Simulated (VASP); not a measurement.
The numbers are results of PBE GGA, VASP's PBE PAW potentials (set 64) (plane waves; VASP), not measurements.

The input files of a VASP run:

KPOINTS:
```
K-points
0
gamma
 10 10 10
0 0 0
```

INCAR:
```
SYSTEM = LiF
PREC = Accurate
ENCUT = 400
EDIFF = 1E-6
NELM = 100
ALGO = Normal
LREAL = .FALSE.
LASPH = .TRUE.
ISMEAR = 0
SIGMA = 0.01
GGA = PE
LWAVE = .FALSE.
LCHARG = .FALSE.
ISIF = 2
```

POSCAR:
```
LiF
1
    0.0000000000     1.9921010000     1.9921010000
    1.9921010000     0.0000000000     1.9921010000
    1.9921010000     1.9921010000     0.0000000000
Li F
1 1
Direct
  0.0000000000   0.0000000000   0.0000000000
  0.5000000000   0.5000000000   0.5000000000
```

POTCAR, in this order: Li_sv F (PBE.64 set). Program: vasp_std.

The run wrote:

**OSZICAR**
```
       N       E                     dE             d eps       ncg     rms          rms(c)
DAV:   1     0.205367321168E+02    0.20537E+02   -0.49777E+03   926   0.914E+02
DAV:   2    -0.954061738992E+01   -0.30077E+02   -0.29259E+02   912   0.174E+02
DAV:   3    -0.101789902837E+02   -0.63837E+00   -0.63731E+00  1142   0.234E+01
DAV:   4    -0.101838436673E+02   -0.48534E-02   -0.48530E-02  1068   0.209E+00
DAV:   5    -0.101838897577E+02   -0.46090E-04   -0.46090E-04  1148   0.144E-01    0.438E+00
DAV:   6    -0.968579988167E+01    0.49809E+00   -0.24440E+00   866   0.120E+01    0.146E+00
DAV:   7    -0.969003091319E+01   -0.42310E-02   -0.22893E-02  1131   0.163E+00    0.902E-01
DAV:   8    -0.969670965189E+01   -0.66787E-02   -0.15981E-02  1096   0.166E+00    0.965E-02
DAV:   9    -0.969680952860E+01   -0.99877E-04   -0.10162E-03   920   0.338E-01    0.402E-02
DAV:  10    -0.969688516496E+01   -0.75636E-04   -0.13196E-04   936   0.113E-01    0.101E-02
DAV:  11    -0.969688357126E+01    0.15937E-05   -0.47275E-06  1101   0.257E-02    0.145E-03
DAV:  12    -0.969688347698E+01    0.94281E-07   -0.33792E-07   882   0.634E-03
   1 F= -.96968835E+01 E0= -.96968835E+01  d E =0.000000E+00
```

### OUTCAR
```
------------------------ aborting loop because EDIFF is reached ----------------------------------------
  FORCE on cell =-STRESS in cart. coord.  units (eV):
  Direction    XX          YY          ZZ          XY          YZ          ZX
  --------------------------------------------------------------------------------------
  Total       -0.8424122     -0.8424122     -0.8424122      0.0000000      0.0000000     -0.0000000
  in kB      -85.3632964    -85.3632964    -85.3632964      0.0000000      0.0000000     -0.0000000
  external PRESSURE =     -85.3632964 kB  Pullay stress =       0.0000000 kB
  volume of cell :       15.81
      direct lattice vectors                 reciprocal lattice vectors
     0.000000000  1.992101000  1.992101000    -0.250991290  0.250991290  0.250991290
     1.992101000  0.000000000  1.992101000     0.250991290 -0.250991290  0.250991290
     1.992101000  1.992101000  0.000000000     0.250991290  0.250991290 -0.250991290
  FREE ENERGIE OF THE ION-ELECTRON SYSTEM (eV)
  ---------------------------------------------------
  free  energy   TOTEN  =        -9.6968834770 eV

  energy  without entropy=       -9.6968834770  energy(sigma->0) =       -9.69688348
```
(Selected blocks of OUTCAR.)

File OUTCAR:
```
 val. band max:       -0.8179544987   @ k =   0.0000   0.0000   0.0000

 cond. band min:       8.8263944694   @ k =   0.0000   0.0000   0.0000


 Fermi energy:        -0.6138195737

 k-point     1 :       0.0000    0.0000    0.0000
  band No.  band energies     occupation
      1     -41.7282      2.00000
      2     -20.8595      2.00000
      3      -0.8180      2.00000
      4      -0.8180      2.00000
      5      -0.8180      2.00000
      6       8.8264      0.00000
      7      23.6088      0.00000
      8      23.6090      0.00000
      9      23.6105      0.00000

 k-point     2 :       0.1000    0.0000    0.0000
  band No.  band energies     occupation
      1     -41.7223      2.00000
      2     -20.8327      2.00000
      3      -1.1180      2.00000
      4      -0.8474      2.00000
      5      -0.8473      2.00000
      6       9.0472      0.00000
      7      20.8166      0.00000
      8      22.2863      0.00000
      9      22.2864      0.00000

 k-point     3 :       0.2000    0.0000    0.0000
  band No.  band energies     occupation
      1     -41.7057      2.00000
      2     -20.7244      2.00000
      3      -1.8290      2.00000
      4      -0.9119      2.00000
      5      -0.9119      2.00000
      6       9.6511      0.00000
      7      18.3758      0.00000
      8      20.7478      0.00000
      9      20.7478      0.00000

 k-point     4 :       0.3000    0.0000    0.0000
  band No.  band energies     occupation
      1     -41.6848      2.00000
      2     -20.5816      2.00000
      3      -2.6137      2.00000
      4      -0.9825      2.00000
      5      -0.9825      2.00000
      6      10.1313      0.00000
      7      17.0541      0.00000
      8      19.4662      0.00000
      9      19.4663      0.00000

 k-point     5 :       0.4000    0.0000    0.0000
  band No.  band energies     occupation
      1     -41.6679      2.00000
      2     -20.4563      2.00000
      3      -3.1780      2.00000
...
```

At this cut-off the stress carries a Pulay error, which pulls relaxed volumes low.

The structure comes from a computed database's LiF entry; how it stands against other phases isn't given here. The cell was not relaxed at this level.
